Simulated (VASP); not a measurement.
These are PBE GGA, VASP's PBE PAW potentials (set 64) (plane waves; VASP) values and carry that method's errors.

Input for VASP

**INCAR**
```
# general
SYSTEM = MgS
PREC   = Accurate
ENCUT  = 400
LREAL  = .False.
LASPH  = .True.

# electronic loop
EDIFF  = 1E-6
NELM   = 100
ALGO   = Normal   # blocked Davidson

# smearing
ISMEAR = 0   # Gaussian
SIGMA  = 0.05   # width (eV)

# functional
GGA    = PE

# output
LWAVE  = .True.
LCHARG = .False.
```

**KPOINTS**
```
Automatic mesh
0
Gamma
6 6 6
0 0 0
```

**POSCAR**
```
MgS
2.8463310
  0.0000000000   1.0000000291   1.0000000291
  1.0000000291   0.0000000000   1.0000000291
  1.0000000291   1.0000000291   0.0000000000
Mg S
1 1
Direct
  0.0000000000   0.0000000000   0.0000000000
  0.7500000000   0.7500000000   0.7500000000
```

POTCAR, in this order: Mg S (PBE.64 set). Program: vasp_std.

Output of the run:

**OSZICAR**
```
       N       E                     dE             d eps       ncg     rms          rms(c)
DAV:   1     0.177885390533E+02    0.17789E+02   -0.30411E+03   272   0.623E+02
DAV:   2    -0.801967336765E+01   -0.25808E+02   -0.24532E+02   328   0.974E+01
DAV:   3    -0.898798061908E+01   -0.96831E+00   -0.96831E+00   320   0.253E+01
DAV:   4    -0.899270991085E+01   -0.47293E-02   -0.47293E-02   408   0.183E+00
DAV:   5    -0.899271747157E+01   -0.75607E-05   -0.75607E-05   312   0.602E-02    0.399E+00
DAV:   6    -0.849977873913E+01    0.49294E+00   -0.14448E+00   256   0.568E+00    0.316E+00
DAV:   7    -0.846474486115E+01    0.35034E-01   -0.27282E-01   304   0.267E+00    0.236E+00
DAV:   8    -0.847226589982E+01   -0.75210E-02   -0.19317E-02   256   0.119E+00    0.105E+00
DAV:   9    -0.847174772031E+01    0.51818E-03   -0.10816E-03   368   0.222E-01    0.403E-01
DAV:  10    -0.847205248539E+01   -0.30477E-03   -0.80294E-04   256   0.177E-01    0.113E-01
DAV:  11    -0.847203959099E+01    0.12894E-04   -0.76066E-05   344   0.416E-02    0.499E-02
DAV:  12    -0.847204102377E+01   -0.14328E-05   -0.83817E-06   272   0.184E-02    0.454E-03
DAV:  13    -0.847204126803E+01   -0.24426E-06   -0.14158E-07   216   0.316E-03
   1 F= -.84720413E+01 E0= -.84720413E+01  d E =-.107546E-11
```

OUTCAR:
```
------------------------ aborting loop because EDIFF is reached ----------------------------------------
  FORCE on cell =-STRESS in cart. coord.  units (eV):
  Direction    XX          YY          ZZ          XY          YZ          ZX
  --------------------------------------------------------------------------------------
  Total        0.0017145      0.0017145      0.0017145     -0.0000000      0.0000000     -0.0000000
  in kB        0.0595602      0.0595602      0.0595602     -0.0000000      0.0000000     -0.0000000
  external PRESSURE =       0.0595602 kB  Pullay stress =       0.0000000 kB
  volume of cell :       46.12
      direct lattice vectors                 reciprocal lattice vectors
     0.000000000  2.846331083  2.846331083    -0.175664737  0.175664737  0.175664737
     2.846331083  0.000000000  2.846331083     0.175664737 -0.175664737  0.175664737
     2.846331083  2.846331083  0.000000000     0.175664737  0.175664737 -0.175664737
 POSITION                                       TOTAL-FORCE (eV/Angst)
 -----------------------------------------------------------------------------------
      0.00000      0.00000      0.00000        -0.000000     -0.000000      0.000000
      4.26950      4.26950      4.26950         0.000000      0.000000     -0.000000
 -----------------------------------------------------------------------------------
    total drift:                               -0.000000     -0.000000     -0.000000
  FREE ENERGIE OF THE ION-ELECTRON SYSTEM (eV)
  ---------------------------------------------------
  free  energy   TOTEN  =        -8.4720412680 eV

  energy  without entropy=       -8.4720412680  energy(sigma->0) =       -8.47204127
```
(Selected blocks of OUTCAR.)

The structure comes from a computed database's MgS entry (F-43m); how it stands against other phases isn't given here. It was relaxed first.
